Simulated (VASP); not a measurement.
OSZICAR of a VASP run on PtAl2 (fluorite):

OSZICAR:
```
       N       E                     dE             d eps       ncg     rms          rms(c)
DAV:   1     0.517818735106E+02    0.51782E+02   -0.66537E+03   856   0.110E+03
DAV:   2    -0.149029368155E+02   -0.66685E+02   -0.59348E+02   984   0.187E+02
DAV:   3    -0.167972202352E+02   -0.18943E+01   -0.18668E+01  1064   0.314E+01
DAV:   4    -0.168139396555E+02   -0.16719E-01   -0.16711E-01  1000   0.346E+00
DAV:   5    -0.168141946104E+02   -0.25495E-03   -0.25495E-03  1064   0.450E-01    0.892E+00
DAV:   6    -0.163429188489E+02    0.47128E+00   -0.24931E+00   984   0.156E+01    0.230E+00
DAV:   7    -0.162655999740E+02    0.77319E-01   -0.18321E-01   912   0.439E+00    0.171E+00
DAV:   8    -0.162356255853E+02    0.29974E-01   -0.29407E-02   964   0.173E+00    0.250E-01
DAV:   9    -0.162356421424E+02   -0.16557E-04   -0.18750E-03  1000   0.424E-01    0.163E-01
DAV:  10    -0.162357748616E+02   -0.13272E-03   -0.32622E-04   940   0.154E-01    0.171E-02
DAV:  11    -0.162357722869E+02    0.25748E-05   -0.16879E-05  1032   0.439E-02    0.776E-03
DAV:  12    -0.162357738639E+02   -0.15770E-05   -0.50817E-06   916   0.174E-02    0.240E-03
DAV:  13    -0.162357737883E+02    0.75519E-07   -0.62345E-07   580   0.829E-03
   1 F= -.14655077E+02 E0= -.14655460E+02  d E =-.146551E+02
```

Task: Which electronic solver shows in the log?

Result: It is blocked Davidson (ALGO = Normal, or the opening steps of other solvers). The INCAR had ALGO = Normal.

Task: Can the final energy be trusted as converged?

Result: The calculation finished and met its thresholds. It stopped with EDIFF = 1E-6, NELM = 100, NSW = 40 and EDIFFG = -0.02 after 1 ionic step (PBE GGA, plane waves, VASP's PBE PAW potentials (set 64)).

The compound is PtAl2 in the fluorite structure. This run relaxes it under an external pressure of 5 GPa, so F in the last line is an enthalpy: it includes the pressure–volume term, which the energies in the DAV lines leave out.
